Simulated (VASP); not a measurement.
Consider the following.

```xyz
10
Lattice="2.9648 0.0000 0.0000 0.0000 4.1928 0.0000 0.0000 0.0000 25.5573" Properties=species:S:1:pos:R:3 pbc="T T T"
Zn     1.4824     0.0000     8.5858
Zn     1.4824     2.0964    10.6822
Zn     1.4824     0.0000    12.7787
Zn     1.4824     2.0964    14.8751
Zn     1.4824     0.0000    16.9715
Cu     0.0000     2.0964     8.5858
Cu     0.0000     0.0000    10.6822
Cu     0.0000     2.0964    12.7787
Cu     0.0000     0.0000    14.8751
Cu     0.0000     2.0964    16.9715
```

The numbers are results of PBE GGA, VASP's PBE PAW potentials (set 64) (plane waves; VASP), not measurements. Numerical set-up: PREC = Normal, EDIFF = 1E-5, 400 eV cut-off, 9×7×1 Γ-centred mesh, first-order Methfessel-Paxton smearing of 0.10 eV, potentials Zn Cu.

Problem. The ions are relaxed. Give the cell that the relaxation ends in.

Solution. 
```xyz
10
Lattice="2.9648 0.0000 0.0000 0.0000 4.1928 0.0000 0.0000 0.0000 25.5573" Properties=species:S:1:pos:R:3 pbc="T T T"
Zn     1.4824     0.0000     8.4531
Zn     1.4824     2.0964    10.7126
Zn     1.4824     4.1928    12.7787
Zn     1.4824     2.0964    14.8448
Zn     1.4824     4.1928    17.1043
Cu     0.0000     2.0964     8.6496
Cu     0.0000     4.1928    10.6566
Cu     0.0000     2.0964    12.7787
Cu     0.0000     0.0000    14.9007
Cu     2.9648     2.0964    16.9077
```

Problem. How much energy does the relaxation gain?

Solution. The energy (σ→0) changes by -4.4 meV/atom, in 10 ionic steps.

```tsv
step	E(σ→0) (eV)	max force (eV/Å)	pressure (GPa)	volume (Å³)
1	-23.3046	0.291	-1.01	317.70
2	-23.3164	0.234	-1.15	317.70
3	-23.3331	0.127	-1.31	317.70
4	-23.3223	0.259	-1.18	317.70
5	-23.3359	0.090	-1.26	317.70
6	-23.3381	0.090	-1.10	317.70
7	-23.3429	0.074	-1.41	317.70
8	-23.3456	0.114	-1.50	317.70
9	-23.3458	0.080	-1.36	317.70
10	-23.3481	0.021	-1.36	317.70
```

The cell is a thin slab with vacuum, built from CuZn (CsCl type): (110) face.
